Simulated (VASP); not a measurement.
# Band edges against the vacuum: CdTe(110), part 3 of 3

Aim: ionisation energy and electron affinity of CdTe(110), from a slab and a bulk run lined up through core potentials.

VASP 6.6.1; PBEsol; plane waves and PAW (Cd, Te).

So far, gap on the k-mesh (eV): step 3 (band edges of the bulk) 0.659.

## (5) Vacuum level and density of states

A static run writes the electrostatic potential without exchange and correlation (LVHAR), which is flat in the vacuum and gives the level to count from. The dipole correction cancels the field that unlike faces would set up across the vacuum.

File INCAR:

```
SYSTEM = CdTe
PREC = Normal
ENCUT = 320
EDIFF = 1E-06
NELM = 120
ISMEAR = 0
SIGMA = 0.03
LREAL = Auto
ALGO = Fast
GGA = PS
NBANDS = 100
LORBIT = 11
LWAVE = .FALSE.
LCHARG = .TRUE.
KPAR = 2
LASPH = .TRUE.
IDIPOL = 3
LDIPOL = .TRUE.
DIPOL = 0.5 0.5 0.5
LVHAR = .TRUE.
LVACPOTAV = .TRUE.
NEDOS = 1500
```

File POSCAR:

```
CdTe
1.0
    4.5820519421      0.0000000000      0.0000000000
    0.0000000000      6.4800000000      0.0000000000
    0.0000000000      0.0000000000     34.3282077684
Cd Te
9 9
Direct
    0.0000000000      0.0550091479      0.2480291294
    0.5000000000      0.4783232439      0.2946706710
    0.0000000000      0.9918727778      0.3661950273
    0.5000000000      0.4950040781      0.4320873700
    0.0000000000      0.9986296275      0.5000000000
    0.5000000000      0.4950040781      0.5679126300
    0.0000000000      0.9918727778      0.6338049727
    0.5000000000      0.4783232439      0.7053293290
    0.0000000000      0.0550091479      0.7519708706
    0.0000000000      0.7321606101      0.3000935315
    0.5000000000      0.2572435096      0.2248645120
    0.0000000000      0.7468593170      0.4332716017
    0.5000000000      0.2444445992      0.3648027055
    0.0000000000      0.7468593170      0.5667283983
    0.5000000000      0.2495358052      0.5000000000
    0.0000000000      0.7321606101      0.6999064685
    0.5000000000      0.2444445992      0.6351972945
    0.5000000000      0.2572435096      0.7751354880
```

File KPOINTS:

```
Automatic mesh
0
Gamma
5 4 1
0 0 0
```

File KPOINTS_OPT:

```
Line mode
14
Line-mode
Reciprocal
  0.00000000   0.00000000   0.00000000 GAMMA
  0.50000000   0.00000000   0.00000000 X

  0.50000000   0.00000000   0.00000000 X
  0.50000000   0.50000000   0.00000000 S

  0.50000000   0.50000000   0.00000000 S
  0.00000000   0.50000000   0.00000000 Y

  0.00000000   0.50000000   0.00000000 Y
  0.00000000   0.00000000   0.00000000 GAMMA

  0.00000000   0.00000000   0.00000000 GAMMA
  0.50000000   0.50000000   0.00000000 S
```

PAW data sets: Cd and Te (PBE family, release 64).

Started as:

```bash
$ mpirun -np 4 vasp_std
```

What it wrote:

```text
[banner, memory and clock lines left out]
running    4 mpi-ranks, on    1 nodes
 distrk:  each k-point on    2 cores,    2 groups
 distr:  one band on    1 cores,    2 groups

 POSCAR found type information on POSCAR CdTe
 POSCAR found :  2 types and      18 ions
 [... a notice as in an earlier step ...]

 LDA part: xc-table for (Slater+PW92), standard interpolation
 POSCAR, INCAR and KPOINTS ok, starting setup
 FFT: planning ... GRIDC
 FFT: planning ... GRID_SOFT
 FFT: planning ... GRID
 WAVECAR not read
 entering main loop
       N       E                     dE             d eps       ncg     rms          rms(c)
DAV:   1     0.927168765851E+03    0.92717E+03   -0.51614E+04  1848   0.899E+02
DAV:   2     0.170725931652E+02   -0.91010E+03   -0.88370E+03  2128   0.257E+02
DAV:   3    -0.489591067392E+02   -0.66032E+02   -0.65496E+02  2036   0.696E+01
DAV:   4    -0.508761080689E+02   -0.19170E+01   -0.19130E+01  2224   0.107E+01
DAV:   5    -0.509257556957E+02   -0.49648E-01   -0.49628E-01  2152   0.185E+00    0.165E+01
RMM:   6    -0.485977306492E+02    0.23280E+01   -0.55118E+00  1809   0.691E+00    0.132E+01
RMM:   7    -0.484171423116E+02    0.18059E+00   -0.22965E+00  1869   0.278E+00    0.350E+00
RMM:   8    -0.483907671690E+02    0.26375E-01   -0.15264E-01  1974   0.129E+00    0.105E+00
RMM:   9    -0.483848877306E+02    0.58794E-02   -0.38705E-02  1998   0.441E-01    0.473E-01
RMM:  10    -0.483857531945E+02   -0.86546E-03   -0.68116E-03  2158   0.192E-01    0.138E-01
RMM:  11    -0.483859888160E+02   -0.23562E-03   -0.11788E-03  2131   0.822E-02    0.101E-01
RMM:  12    -0.483860241861E+02   -0.35370E-04   -0.32491E-04  2103   0.482E-02    0.431E-02
RMM:  13    -0.483861154369E+02   -0.91251E-04   -0.14755E-04  2069   0.258E-02    0.200E-02
RMM:  14    -0.483861104103E+02    0.50266E-05   -0.33672E-05  1989   0.141E-02    0.149E-02
RMM:  15    -0.483861213283E+02   -0.10918E-04   -0.10311E-05  1747   0.755E-03    0.154E-02
RMM:  16    -0.483861270967E+02   -0.57684E-05   -0.22166E-06  1470   0.359E-03    0.130E-02
RMM:  17    -0.483861533035E+02   -0.26207E-04   -0.72071E-06  1716   0.453E-03    0.128E-02
RMM:  18    -0.483861604465E+02   -0.71430E-05   -0.17899E-06  1471   0.274E-03    0.136E-02
RMM:  19    -0.483861603287E+02    0.11778E-06   -0.50341E-07   843   0.127E-03
|                                                                             |
|           W    W    AA    RRRRR   N    N  II  N    N   GGGG   !!!           |
|           W    W   A  A   R    R  NN   N  II  NN   N  G    G  !!!           |
|           W    W  A    A  R    R  N N  N  II  N N  N  G       !!!           |
|           W WW W  AAAAAA  RRRRR   N  N N  II  N  N N  G  GGG   !            |
|           WW  WW  A    A  R   R   N   NN  II  N   NN  G    G                |
|           W    W  A    A  R    R  N    N  II  N    N   GGGG   !!!           |
|                                                                             |
|     Did not find any points to average over, which means that no vacuum     |
|     field-free region was found. Please increase the size of  your cell     |
|     in the dimension of the dipole correction to obtain accurate            |
|     workfunction values.                                                    |
|                                                                             |

   1 F= -.48386160E+02 E0= -.48386160E+02  d E =-.390764E-12
 Start KPOINTS_OPT (optional k-point list driver)
k-point batch [1-9\70]
       N       E                     dE             ncg
DAV:   1    -0.160453948500E+04   -0.75019E+04     1880
DAV:   2    -0.968211248518E+04   -0.80776E+04     2096
DAV:   3    -0.102556092236E+05   -0.57350E+03     2064
DAV:   4    -0.102727247923E+05   -0.17116E+02     2192
DAV:   5    -0.102732083020E+05   -0.48351E+00     2172
DAV:   6    -0.102732236048E+05   -0.15303E-01     2256
DAV:   7    -0.102732241916E+05   -0.58677E-03     2212
DAV:   8    -0.102732242176E+05   -0.26022E-04     2152
DAV:   9    -0.102732242186E+05   -0.10456E-05     1364
DAV:  10    -0.102732242187E+05   -0.87721E-07     1192
[...]
k-point batch [64-70\70]
       N       E                     dE             ncg
DAV:   1     0.105832885668E+04   -0.21770E+05     1480
DAV:   2    -0.513264965840E+04   -0.61910E+04     1612
DAV:   3    -0.554512891511E+04   -0.41248E+03     1584
DAV:   4    -0.555644955595E+04   -0.11321E+02     1760
DAV:   5    -0.555673064426E+04   -0.28109E+00     1640
DAV:   6    -0.555674187723E+04   -0.11233E-01     1792
DAV:   7    -0.555674225455E+04   -0.37732E-03     1672
DAV:   8    -0.555674227196E+04   -0.17411E-04     1608
DAV:   9    -0.555674227287E+04   -0.90948E-06     1152
```

Elapsed: 3.9 min, on 4 MPI ranks of AMD EPYC 9R45, shared host; peak memory 1.6 GiB.

Parts of OUTCAR (step 5):

```text
   NELECT =     162.0000    total number of electrons

 E-fermi :  -0.6073

 k-point     1 :       0.0000    0.0000    0.0000
  band No.  band energies     occupation
    ...
     77      -0.9864      2.00000
     78      -0.9522      2.00000
     79      -0.8760      2.00000
     80      -0.8105      2.00000
     81      -0.7464      2.00000
     82       0.2502      0.00000
     83       0.8804      0.00000
     84       1.3701      0.00000
     85       1.7136      0.00000
     86       1.7791      0.00000
    ...

  Total       -0.6331083     -0.4495256     -0.4554998      0.0000000      0.0000000      0.0000000
  in kB       -0.9951818     -0.7066086     -0.7159993      0.0000000      0.0000000      0.0000000
  external PRESSURE =      -0.8059299 kB  Pullay stress =       0.0000000 kB

 POSITION                                       TOTAL-FORCE (eV/Angst)
 -----------------------------------------------------------------------------------
      0.00000      0.35646      8.51440        -0.000000      0.025749      0.005767
      2.29103      3.09953     10.11552         0.000000     -0.003643     -0.006293
      0.00000      6.42734     12.57082         0.000000     -0.001602      0.011668
      2.29103      3.20763     14.83279         0.000000     -0.007040      0.002587
      0.00000      6.47112     17.16410        -0.000000     -0.003316     -0.000000
      2.29103      3.20763     19.49542         0.000000     -0.007040     -0.002587
      0.00000      6.42734     21.75739         0.000000     -0.001602     -0.011668
      2.29103      3.09953     24.21269         0.000000     -0.003643      0.006293
      0.00000      0.35646     25.81381        -0.000000      0.025749     -0.005767
      0.00000      4.74440     10.30167        -0.000000     -0.017459      0.015155
      2.29103      1.66694      7.71920        -0.000000      0.004941     -0.014171
      0.00000      4.83965     14.87344        -0.000000     -0.014105      0.019564
      2.29103      1.58400     12.52302        -0.000000      0.017184     -0.008323
      0.00000      4.83965     19.45477        -0.000000     -0.014105     -0.019564
      2.29103      1.61699     17.16410        -0.000000     -0.004734     -0.000000
      0.00000      4.74440     24.02653        -0.000000     -0.017459     -0.015155
      2.29103      1.58400     21.80518        -0.000000      0.017184      0.008323
      2.29103      1.66694     26.60901        -0.000000      0.004941      0.014171
 -----------------------------------------------------------------------------------
    total drift:                               -0.000000      0.090848     -0.000054

  FREE ENERGIE OF THE ION-ELECTRON SYSTEM (eV)
  ---------------------------------------------------
  free  energy   TOTEN  =       -48.3861603287 eV

  energy  without entropy=      -48.3861603287  energy(sigma->0) =      -48.38616033

 vacuum level on the upper side and lower side of the slab         4.442         4.442

[... 8 parts as in an earlier step ...]

[... 10 further parts left out ...]
```

Numbers from this step:

```yaml
electronic_steps: 19
fermi_energy: -0.6073 eV
least_gap_on_mesh_and_path: 0.9966 eV
least_direct_gap_on_mesh_and_path: 0.9966 eV
vacuum_levels: 4.457, 4.457 eV
ionisation_potentials_of_the_upper_and_lower_face: 5.204, 5.204 eV
electron_affinities_of_the_upper_and_lower_face: 4.207, 4.207 eV
```

Electronic bands along the path, in eV, zero at the valence-band top; v1 is the highest filled band, c1 the lowest empty one:

```tsv
point	v4	v3	v2	v1	c1	c2	c3	c4
Γ	-0.21	-0.13	-0.06	0.00	1.00	1.63	2.12	2.46
0.46 of the way	-0.78	-0.78	-0.64	-0.36	2.22	2.57	2.72	2.86
X	-1.28	-1.01	-0.98	-0.85	2.10	2.16	2.61	2.73
0.46 of the way	-1.06	-0.99	-0.92	-0.82	2.32	2.38	2.59	2.69
S	-0.92	-0.91	-0.71	-0.69	1.85	1.99	2.30	2.73
0.46 of the way	-0.83	-0.79	-0.67	-0.64	2.50	2.55	2.80	2.83
Y	-0.73	-0.71	-0.67	-0.66	1.82	1.85	2.09	2.09
0.46 of the way	-0.40	-0.40	-0.40	-0.36	1.91	1.92	2.02	2.07
Γ	-0.21	-0.13	-0.06	0.00	1.00	1.63	2.12	2.46
0.46 of the way	-0.73	-0.71	-0.44	-0.42	2.09	2.58	2.78	2.80
S	-0.92	-0.91	-0.71	-0.69	1.85	1.99	2.30	2.73
```

Of the projections kept (Cd, Te), the largest for each band there; the rest of the weight can lie on other orbitals:

```tsv
point	v4	v3	v2	v1	c1	c2	c3	c4
Γ	Te 0.81	Te 0.81	Te 0.82	Te 0.82	Te 0.53	Te 0.59	Te 0.55	Cd 0.53
X	Te 0.83	Te 0.84	Te 0.79	Te 0.83	Cd 0.62	Cd 0.62	Cd 0.62	Cd 0.59
S	Te 0.79	Te 0.81	Te 0.84	Te 0.82	Cd 0.64	Cd 0.56	Cd 0.58	Te 0.51
Y	Te 0.78	Te 0.78	Te 0.82	Te 0.82	Cd 0.62	Cd 0.59	Cd 0.54	Cd 0.59
Γ	Te 0.81	Te 0.81	Te 0.82	Te 0.82	Te 0.53	Te 0.59	Te 0.55	Cd 0.53
S	Te 0.79	Te 0.81	Te 0.84	Te 0.82	Cd 0.64	Cd 0.56	Cd 0.58	Te 0.51
```

The planar average of the electrostatic potential oscillates, so the rows of the table below give means over windows of 2.29 Å about each position, cut where the curve ends. Its maxima inside the range that stand out by 2 % of the span (Å: eV): 8.9: 0.654, 11.4: 1.78, 13.7: 1.78, 16.0: 1.79, 18.3: 1.79, 20.6: 1.78, 22.9: 1.78, 25.4: 0.654. Its minima: 7.8: -5.07, 10.3: -6.39, 12.6: -6.19, 14.9: -6.27, 17.2: -6.25, 19.5: -6.27, 21.7: -6.19, 24.0: -6.39, 26.5: -5.07.

Zero at the Fermi level. Planar average of the electrostatic potential against height; means over each step:

```tsv
height (Å)	planar average of the electrostatic potential (eV)
1.15	5.06
3.44	5.06
5.72	4.68
8.02	-1.82
10.30	-2.64
12.59	-2.30
14.88	-2.32
17.18	-2.31
19.46	-2.32
21.75	-2.30
24.04	-2.65
26.34	-1.80
28.62	4.70
30.91	5.06
33.21	5.06
```

Density of states in the PAW spheres, an atom over height of the layer and energy from the Fermi level.

Ten even steps from '0' (0.00 states/eV) to '9' (3.75 states/eV), each cell a mean:
```
000000000000000
000000000000000
000000000000000
200110010011002
300220021112003
200120021111002
100120021111001
000110011101000
000000000000000
000000000000000
000000000000000
010100000001010
001111111111100
000000000000000
000000000000000
000000000000000
000000000000000
000000000000000
000000000000000
000000000000000
001001100000100
189007704440981
```
Columns: height of the layer (Å) from 7.7 to 26.6 (not evenly spaced); rows upwards: energy from the Fermi level (eV) from -7.9 to 0.5.

Electrostatic potential energy in the cb plane at fractional x = 0.000, with atoms of Cd and Te within 0.2 Å of it. With pseudopotentials it is smooth inside the atoms' cores, unlike the true potential.

Values in eV, 9 rows by 16 columns, each cell a mean:
```
  4   4   4   4   4   4   3  -1 -10  -6  -5  -4 -14  -9  -5  -5
  4   4   4   4   4   4   4   3   1 -18 -53 -11  -4  -3 -44 -45
  4   4   4   4   4   4   4   4   3 -29 -61 -19   3   0 -51 -52
  4   4   4   4   4   4   4   4   4  -6 -30  -2   4   3 -14 -14
  4   4   4   4   4   4   4   4   4   3   1   3   4   4   3   3
  4   4   4   4   4   4   4   4   4   3   3   4   4   4   4   4
  4   4   4   4   4   4   4   3  -1   1   3   3   3   3   4   4
  4   4   4   4   4   4   4  -2 -12  -6   3   1  -6  -2   3   3
  4   4   4   4   4   4   3  -5 -15  -9   2  -3 -14  -9   2   2
```
Columns run along c (16.0 Å, from fractional 0.00 to 0.47 of the cell; values clipped at the 3rd and 97th percentile), rows up along b (6.5 Å). Atoms in or near the plane, at fractional coordinates: Cd at (0.25, 0.06), Cd at (0.37, 0.99), Te at (0.30, 0.73), Te at (0.43, 0.75).

Valence density in the cb plane at fractional x = 0.000, with atoms of Cd and Te within 0.2 Å of it. It is the smooth field of the valence electrons, not physical close to the nuclei.

Ten steps, logarithmic in the rise over the least value, from '0' (-0.3 e/Å³) to '9' (8.4 e/Å³), each cell a mean:
```
33333333333333333333346775444444589975444444
33333333333333333333334554444444467764444544
33333333333333333333333444554554445544454455
33333333333333333333333344542355444444543245
33333333333333333333333344540344433334443145
33333333333333333333333334544454433334454444
33333333333333333333333334455544333333444544
33333333333333333333333333444443333333344443
33333333333333333333333333333333333333333333
33333333333333333333333333333333333333333333
33333333333333333333333333333333333333333333
33333333333333333333333333333333333333333333
33333333333333333333334443333333333333333333
33333333333333333333345654333333334433333333
33333333333333333333457886433333455544333333
33333333333333333333468997533334578864333333
33333333333333333333468997543334589985433333
```
Columns run along c (16.0 Å, from fractional 0.00 to 0.47 of the cell), rows up along b (6.5 Å). Atoms in or near the plane, at fractional coordinates: Cd at (0.25, 0.06), Cd at (0.37, 0.99), Te at (0.30, 0.73), Te at (0.43, 0.75).

The map of layer states is cut here 0.5 eV above the Fermi level, so it leaves out the states above that.

The vacuum level lies 5.20 eV above the highest filled level at the upper face; both faces agree, as the slab has next to no dipole.

The program found no field-free point at its default tolerance, and its printed vacuum level lies off the flat part of the planar average, by -0.02 eV at the upper face; the levels here are read from the flat part.

## (6) Lining up bulk and slab

This step: band edges against the vacuum, PBEsol; plane waves and PAW (VASP 6.6.1).

Derived from the runs above.

Numbers from this step:

```yaml
ionisation_energy: 5.184 eV
offset_spread: 0.007000 eV
bulk_gap: 0.6587 eV
slab_gap: 0.9966 eV
electron_affinity: 4.526 eV
buckling: 0.7952 Å
tilt: 31.25 degree
surface_energy_relaxed: 0.2780 J/m²
```

The averaged core potentials of the four middle atoms lie -2.944 eV from those of the bulk run. The bulk valence top (2.217 eV), moved by that offset, is taken from the upper vacuum level (4.457 eV).

## (7) What came out

```yaml
ionisation_energy: 5.18 eV
electron_affinity: 4.53 eV
buckling: 0.795 Å
surface_energy_relaxed: 0.278 J/m²
```

What this shows: The bulk valence-band top lies 5.18 eV below the vacuum of CdTe(110), and the conduction-band bottom 4.53 eV. The top layer buckles by 0.80 Å, a tilt of 31°, with Te outermost, as the anion takes the dangling-bond electrons and the cation flattens towards sp². The surface costs 0.28 J/m². The slab's least gap is 1.00 eV, against 0.66 eV in the bulk. Confinement widens it, surface states can narrow it, and the two gaps need not lie at the same wave vector; the faces' own affinities count to the slab's lowest empty state. The offsets of the four middle atoms spread by 0.01 eV; a shift common to all four would not show in it. One thickness was run. Semilocal band edges put the valence top too high and the gap too small. Spin-orbit coupling, left out here, would raise the valence top further.

[Lines on the potential files, build, host, timing and source positions are cut from VASP's logs without a mark.]

[Logs are printed without paths, hosts, clocks, repeated set-up lines and the standing remarks that a program may print on its own settings, such as how far it seeks lower states.]

[Hosts, paths, dates, database ids (printed as entryN), source tags and the programs' standing remarks are cut or masked in the printed files.]

[Runs that stopped without an error message from VASP are left out.]

[In band tables of VASP the shares of atoms and orbitals are scaled to a sum of 1 inside the atoms' spheres.]
